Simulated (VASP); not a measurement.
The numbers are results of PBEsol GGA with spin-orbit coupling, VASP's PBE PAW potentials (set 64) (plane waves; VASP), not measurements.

Input for VASP

### KPOINTS
```
Automatic mesh
0
Gamma
5 5 3
0 0 0
```

### POSCAR
```
LaTe2
1
    4.5560000000     0.0000000000     0.0000000000
    0.0000000000     4.5560000000     0.0000000000
    0.0000000000     0.0000000000     9.1760000000
Te La
4 2
Direct
  0.0000000000   0.0000000000   0.0000000000
  0.5000000000   0.5000000000   0.0000000000
  0.5000000000   0.0000000000   0.6380000000
  0.0000000000   0.5000000000   0.3620000000
  0.5000000000   0.0000000000   0.2750000000
  0.0000000000   0.5000000000   0.7250000000
```

**INCAR**
```
! general
SYSTEM         =  LaTe2
PREC           =  Accurate
ENCUT          =  300
LREAL          =  .False.
LASPH          =  .True.

! electronic loop
EDIFF          =  1E-6
NELM           =  100
ALGO           =  Normal
LMAXMIX        =  6

! smearing
ISMEAR         =  -1
SIGMA          =  0.136

! functional
GGA            =  PS
GGA_COMPAT     =  .False.

! spin
MAGMOM         =  18*0.0
LSORBIT        =  .True.
LNONCOLLINEAR  =  .True.

! ions
ISIF           =  2

! output
LWAVE          =  .False.
LCHARG         =  .False.
LORBIT         =  11
```

POTCAR, in this order: Te La (PBE.64 set). Program: vasp_ncl.

Output of the run:

**OUTCAR**
```
 ion  position               nearest neighbor table
   1  0.000  0.000  0.000-   2 3.22   2 3.22   2 3.22   2 3.22   6 3.40   6 3.40   5 3.40   5 3.40
  LATTYP: Found a simple tetragonal cell.
 ALAT       =     4.5560000000
 C/A-ratio  =     2.0140474100
 Subroutine PRICEL returns:
 Original cell was already a primitive cell.
 Subroutine GETGRP returns: Found 16 space group operations
The static configuration has the point symmetry D_2d.
 The point group associated with its full space group is D_4h.
The dynamic configuration has the point symmetry D_2d.
The overall configuration has the point symmetry D_2d.
 Subroutine INISYM returns: Found 16 space group operations
 Subroutine IBZKPT returns following result:
 Found     12 irreducible k-points:

 Following reciprocal coordinates:
            Coordinates               Weight
  0.000000  0.000000  0.000000      1.000000
  0.200000  0.000000  0.000000      4.000000
  0.400000  0.000000  0.000000      4.000000
  0.200000  0.200000  0.000000      4.000000
  0.400000  0.200000  0.000000      8.000000
  0.400000  0.400000  0.000000      4.000000
  0.000000  0.000000  0.333333      2.000000
  0.200000  0.000000  0.333333      8.000000
  0.400000  0.000000  0.333333      8.000000
  0.200000  0.200000  0.333333      8.000000
  0.400000  0.200000  0.333333     16.000000
  0.400000  0.400000  0.333333      8.000000
   k-points           NKPTS =     12   k-points in BZ     NKDIM =     12   number of bands    NBANDS=     54
   number of dos      NEDOS =    301   number of ions     NIONS =      6
   total plane-waves  NPLWV =  42336
   dimension x,y,z NGX =    28 NGY =   28 NGZ =   54
   dimension x,y,z NGXF=    56 NGYF=   56 NGZF=  108
   ions per type =               4   2
   PREC   = accura    normal or accurate (medium, high low for compatibility)
   ISTART =      0    job   : 0-new  1-cont  2-samecut
   ICHARG =      2    charge: 1-file 2-atom 10-const
   ISPIN  =      1    spin polarized calculation?
...
```

OSZICAR:
```
       N       E                     dE             d eps       ncg     rms          rms(c)
DAV:   1     0.432887731679E+03    0.43289E+03   -0.11327E+04  1296   0.125E+03
DAV:   2     0.837936178399E+02   -0.34909E+03   -0.34251E+03  1800   0.347E+02
DAV:   3    -0.183311196001E+02   -0.10212E+03   -0.10028E+03  2136   0.201E+02
DAV:   4    -0.325257270654E+02   -0.14195E+02   -0.13691E+02  2152   0.899E+01
DAV:   5    -0.342456799289E+02   -0.17200E+01   -0.17079E+01  2544   0.359E+01    0.969E+00
DAV:   6    -0.342757923132E+02   -0.30112E-01   -0.38542E+00  2392   0.157E+01    0.626E+00
DAV:   7    -0.343112997288E+02   -0.35507E-01   -0.83964E-01  2304   0.725E+00    0.400E+00
DAV:   8    -0.343215049975E+02   -0.10205E-01   -0.14283E-01  2544   0.330E+00    0.950E-01
DAV:   9    -0.343197985403E+02    0.17065E-02   -0.37378E-02  2360   0.160E+00    0.535E-01
DAV:  10    -0.343204029685E+02   -0.60443E-03   -0.98787E-03  2352   0.704E-01    0.200E-01
DAV:  11    -0.343205750929E+02   -0.17212E-03   -0.19466E-03  2424   0.355E-01    0.788E-02
DAV:  12    -0.343206678406E+02   -0.92748E-04   -0.63535E-04  2504   0.161E-01    0.484E-02
DAV:  13    -0.343207298789E+02   -0.62038E-04   -0.30696E-04  2456   0.118E-01    0.145E-02
DAV:  14    -0.343207427875E+02   -0.12909E-04   -0.88499E-05  2248   0.587E-02    0.108E-02
DAV:  15    -0.343207480270E+02   -0.52395E-05   -0.35624E-05  1776   0.333E-02    0.549E-03
DAV:  16    -0.343207507465E+02   -0.27195E-05   -0.19638E-05  1720   0.255E-02    0.139E-03
DAV:  17    -0.343207515914E+02   -0.84492E-06   -0.78488E-06  1392   0.183E-02
   1 F= -.34320752E+02 E0= -.34287822E+02  d E =-.658591E-01  mag=    -0.0000     0.0000     0.0000
```

### OUTCAR
```
------------------------ aborting loop because EDIFF is reached ----------------------------------------
  FORCE on cell =-STRESS in cart. coord.  units (eV):
  Direction    XX          YY          ZZ          XY          YZ          ZX
  --------------------------------------------------------------------------------------
  Total       -2.3996055     -2.3996055     -2.2653251      0.0000000      0.0000000      0.0000000
  in kB      -20.1850394    -20.1850394    -19.0554974      0.0000000      0.0000000      0.0000000
  external PRESSURE =     -19.8085254 kB  Pullay stress =       0.0000000 kB
  volume of cell :      190.47
      direct lattice vectors                 reciprocal lattice vectors
     4.556000000  0.000000000  0.000000000     0.219490781  0.000000000  0.000000000
     0.000000000  4.556000000  0.000000000     0.000000000  0.219490781  0.000000000
     0.000000000  0.000000000  9.176000000     0.000000000  0.000000000  0.108979948
  FREE ENERGIE OF THE ION-ELECTRON SYSTEM (eV)
  ---------------------------------------------------
  free  energy   TOTEN  =       -34.3207515914 eV

  energy  without entropy=      -34.2548925396  energy(sigma->0) =      -34.28782207

 total charge

# of ion       s       p       d       f       tot
--------------------------------------------------
    1        1.404   1.917   0.039   0.000   3.361
    2        1.404   1.917   0.039   0.000   3.361
    3        1.349   2.085   0.014   0.000   3.448
    4        1.349   2.085   0.014   0.000   3.448
    5        2.022   5.629   0.634   0.165   8.450
    6        2.022   5.629   0.634   0.165   8.450
--------------------------------------------------
tot          9.551  19.264   1.373   0.329  30.518

 magnetization (x)

# of ion       s       p       d       f       tot
--------------------------------------------------
    1        0.000   0.000   0.000   0.000   0.000
    2        0.000   0.000   0.000   0.000   0.000
    3        0.000   0.000   0.000   0.000   0.000
    4        0.000   0.000   0.000   0.000   0.000
    5        0.000   0.000   0.000  -0.000   0.000
    6       -0.000  -0.000   0.000   0.000   0.000
--------------------------------------------------
tot          0.000   0.000   0.000  -0.000   0.000

 magnetization (y)

# of ion       s       p       d       f       tot
--------------------------------------------------
    1        0.000  -0.000  -0.000   0.000  -0.000
    2        0.000  -0.000   0.000   0.000  -0.000
    3       -0.000   0.000   0.000   0.000  -0.000
    4       -0.000   0.000  -0.000   0.000  -0.000
    5        0.000  -0.000   0.000   0.000  -0.000
    6        0.000   0.000   0.000   0.000   0.000
--------------------------------------------------
tot         -0.000  -0.000   0.000   0.000  -0.000

 magnetization (z)

# of ion       s       p       d       f       tot
--------------------------------------------------
    1        0.000  -0.000   0.000   0.000  -0.000
    2        0.000   0.000   0.000   0.000   0.000
    3        0.000   0.000   0.000   0.000   0.000
    4        0.000   0.000   0.000   0.000   0.000
    5        0.000   0.000   0.000   0.000   0.000
    6        0.000   0.000   0.000   0.000   0.000
--------------------------------------------------
tot          0.000   0.000   0.000   0.000   0.000

 Ion:    1  E_soc:     -0.2292824

 Ion:    2  E_soc:     -0.2292824

 Ion:    3  E_soc:     -0.1972797

 Ion:    4  E_soc:     -0.1972797

 Ion:    5  E_soc:     -0.5934226

 Ion:    6  E_soc:     -0.5934226
```
(Selected blocks of OUTCAR.)

At this cut-off the stress carries a Pulay error, which pulls relaxed volumes low.

The structure comes from a measured LaTe2 entry of the Crystallography Open Database, whose conditions weren't checked. The cell was not relaxed at this level. The run is one of a series of settings (GGA_COMPAT = .FALSE., LNONCOLLINEAR = .TRUE., LSORBIT = .TRUE., MAGMOM = 0.0 0.0 0.0 0.0 0.0 0.0 0.0 0.0 0.0 0.0 0.0 0.0 0.0 0.0 0.0 0.0 0.0 0.0, program vasp_ncl against the base run), some of them coarse on purpose.
